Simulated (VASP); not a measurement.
Here is the system:

```
CSi
1.0
    8.75833     0.00000     0.00000
    0.00000     8.75833     0.00000
    0.00000     0.00000     8.75833
Si C
31 31
Cartesian
  4.37917   0.00000   0.00000
  6.56875   2.18958   0.00000
  6.56875   0.00000   2.18958
  0.00000   0.00000   0.00000
  2.18958   2.18958   0.00000
  4.37917   4.37917   0.00000
  6.56875   6.56875   0.00000
  2.18958   0.00000   2.18958
  4.38157   2.23770   2.16618
  6.59169   4.36632   2.18795
  4.37917   0.00000   4.37917
  6.52430   2.20260   4.33767
  6.56875   0.00000   6.56875
  0.00000   4.37917   0.00000
  2.18958   6.56875   0.00000
  0.00000   2.18958   2.18958
  2.23306   4.34150   2.22266
  4.40851   6.58881   2.19024
  0.00000   0.00000   4.37917
  2.14141   2.19845   4.39844
  6.53208   6.54673   4.39434
  2.18958   0.00000   6.56875
  4.40256   2.17121   6.53833
  6.57897   4.33896   6.61736
  0.00000   6.56875   2.18958
  0.00000   4.37917   4.37917
  2.20580   6.55346   4.35642
  0.00000   2.18958   6.56875
  2.20521   4.38824   6.60833
  4.36735   6.52778   6.52593
  0.00000   6.56875   6.56875
  5.47396   1.09479   1.09479
  7.66354   3.28437   1.09479
  7.66354   1.09479   3.28437
  1.09479   1.09479   1.09479
  3.28437   3.28437   1.09479
  5.47396   5.47396   1.09479
  7.66354   7.66354   1.09479
  3.28437   1.09479   3.28437
  7.66354   5.47396   3.28437
  5.47396   1.09479   5.47396
  7.66354   3.28437   5.47396
  7.66354   1.09479   7.66354
  1.09479   5.47396   1.09479
  3.28437   7.66354   1.09479
  1.09479   3.28437   3.28437
  3.27557   5.49059   3.23804
  5.47396   7.66354   3.28437
  1.09479   1.09479   5.47396
  3.27042   3.29886   5.44694
  5.45915   5.49450   5.50939
  7.66354   7.66354   5.47396
  3.28437   1.09479   7.66354
  5.47396   3.28437   7.66354
  7.66354   5.47396   7.66354
  1.09479   7.66354   3.28437
  1.09479   5.47396   5.47396
  3.28437   7.66354   5.47396
  1.09479   3.28437   7.66354
  3.28437   5.47396   7.66354
  5.47396   7.66354   7.66354
  1.09479   7.66354   7.66354
```
Cell charge -1.

The numbers are results of PBE GGA, VASP's PBE PAW potentials (set 64) (plane waves; VASP), not measurements. Numerical set-up: PREC = Normal, LREAL = Auto, ISYM = 0, NELECT = 249.0, EDIFF = 1E-5, 400 eV cut-off, 1×1×1 Γ-centred mesh, Gaussian smearing of 0.050 eV, potentials Si C. Starting moments (MAGMOM): 62*0.0161. The cell's moment is fixed (NUPDOWN = 1).

At this cut-off the stress carries a Pulay error, which pulls relaxed volumes low. The cell is charged, with a uniform compensating background. The supercell is sampled at Γ alone, which is coarse: total energies, pressure and levels can be off, energies of defects by several tenths of an eV.

Task: The ions are relaxed. Which structure does the run end with?

Result: 
```
CSi
1.0
    8.75833     0.00000     0.00000
    0.00000     8.75833     0.00000
    0.00000     0.00000     8.75833
Si C
31 31
Direct
  0.49937   0.99983   0.99976
  0.74993   0.24991   0.99839
  0.74990   0.99824   0.25002
  0.00046   0.99942   0.99940
  0.25049   0.24916   0.99902
  0.49993   0.49997   0.99862
  0.75084   0.74952   0.99893
  0.25036   0.99919   0.24914
  0.49971   0.24731   0.24748
  0.75261   0.50026   0.24724
  0.49985   0.99854   0.50000
  0.75238   0.24758   0.49987
  0.75072   0.99918   0.74938
  0.00015   0.50055   0.99982
  0.25022   0.74967   0.00021
  0.00165   0.25001   0.24999
  0.25204   0.50171   0.25331
  0.49830   0.74794   0.25322
  0.00004   0.99983   0.50051
  0.25196   0.25333   0.50180
  0.74649   0.74785   0.50183
  0.25028   0.00006   0.74958
  0.49824   0.25332   0.74786
  0.74661   0.50158   0.74800
  0.00068   0.74950   0.24924
  0.00130   0.49999   0.50002
  0.25269   0.74728   0.49939
  0.00074   0.24912   0.74948
  0.25256   0.49963   0.74735
  0.50028   0.74726   0.74743
  0.99986   0.74963   0.74954
  0.62655   0.12523   0.12537
  0.87467   0.37331   0.12529
  0.87463   0.12530   0.37326
  0.12537   0.12456   0.12441
  0.37655   0.37559   0.12638
  0.62433   0.62348   0.12618
  0.87539   0.87456   0.12447
  0.37641   0.12633   0.37570
  0.87342   0.62340   0.37571
  0.62425   0.12644   0.62326
  0.87354   0.37562   0.62337
  0.87538   0.12446   0.87455
  0.12409   0.62397   0.12402
  0.37591   0.87588   0.12389
  0.12533   0.37474   0.37475
  0.36490   0.63520   0.36526
  0.62515   0.87454   0.37479
  0.12408   0.12385   0.62400
  0.36468   0.36552   0.63522
  0.63442   0.63508   0.63540
  0.87596   0.87579   0.62394
  0.37597   0.12388   0.87569
  0.62520   0.37465   0.87468
  0.87615   0.62397   0.87570
  0.12358   0.87635   0.37570
  0.12463   0.62526   0.62504
  0.37474   0.87524   0.62516
  0.12359   0.37572   0.87631
  0.37466   0.62515   0.87547
  0.62417   0.87638   0.87622
  0.12494   0.87499   0.87497
```
Cell charge -1. The cell ends with 1.00 μB, on the first 30 sites 0.01 0.00 0.00 0.00 0.00 0.00 0.00 0.00 0.00 0.00 0.00 0.00 0.00 0.01 0.00 0.00 0.00 0.00 0.01 0.00 0.00 0.00 0.00 0.00 0.00 0.00 0.00 0.00 0.00 0.00 μB.

Task: How much energy does the relaxation gain?

Result: The energy (σ→0) changes by -13.7 meV/atom, in 14 ionic steps.

```json
[
 {"step": "1", "E(σ→0) (eV)": "-447.2620", "max force (eV/Å)": "2.146", "pressure (GPa)": "0.52", "volume (Å³)": "671.84"},
 {"step": "2", "E(σ→0) (eV)": "-447.8444", "max force (eV/Å)": "1.491", "pressure (GPa)": "1.06", "volume (Å³)": "671.84"},
 {"step": "3", "E(σ→0) (eV)": "-447.9335", "max force (eV/Å)": "0.876", "pressure (GPa)": "0.81", "volume (Å³)": "671.84"},
 {"step": "4", "E(σ→0) (eV)": "-448.0495", "max force (eV/Å)": "0.460", "pressure (GPa)": "1.20", "volume (Å³)": "671.84"},
 {"step": "5", "E(σ→0) (eV)": "-448.0502", "max force (eV/Å)": "0.410", "pressure (GPa)": "1.17", "volume (Å³)": "671.84"},
 {"step": "6", "E(σ→0) (eV)": "-448.0915", "max force (eV/Å)": "0.205", "pressure (GPa)": "1.36", "volume (Å³)": "671.84"},
 {"step": "7", "E(σ→0) (eV)": "-448.0916", "max force (eV/Å)": "0.218", "pressure (GPa)": "1.37", "volume (Å³)": "671.84"},
 {"step": "8", "E(σ→0) (eV)": "-448.1050", "max force (eV/Å)": "0.101", "pressure (GPa)": "1.45", "volume (Å³)": "671.84"},
 {"step": "9", "E(σ→0) (eV)": "-448.1050", "max force (eV/Å)": "0.097", "pressure (GPa)": "1.44", "volume (Å³)": "671.84"},
 {"step": "10", "E(σ→0) (eV)": "-448.1091", "max force (eV/Å)": "0.052", "pressure (GPa)": "1.48", "volume (Å³)": "671.84"},
 {"step": "11", "E(σ→0) (eV)": "-448.1092", "max force (eV/Å)": "0.058", "pressure (GPa)": "1.49", "volume (Å³)": "671.84"},
 {"step": "12", "E(σ→0) (eV)": "-448.1102", "max force (eV/Å)": "0.034", "pressure (GPa)": "1.50", "volume (Å³)": "671.84"},
 {"step": "13", "E(σ→0) (eV)": "-448.1102", "max force (eV/Å)": "0.034", "pressure (GPa)": "1.50", "volume (Å³)": "671.84"},
 {"step": "14", "E(σ→0) (eV)": "-448.1106", "max force (eV/Å)": "0.017", "pressure (GPa)": "1.50", "volume (Å³)": "671.84"}
]
```

The cell is a supercell with a defect, built from SiC (zinc blende): vac_Si-vac_C, charge -1.
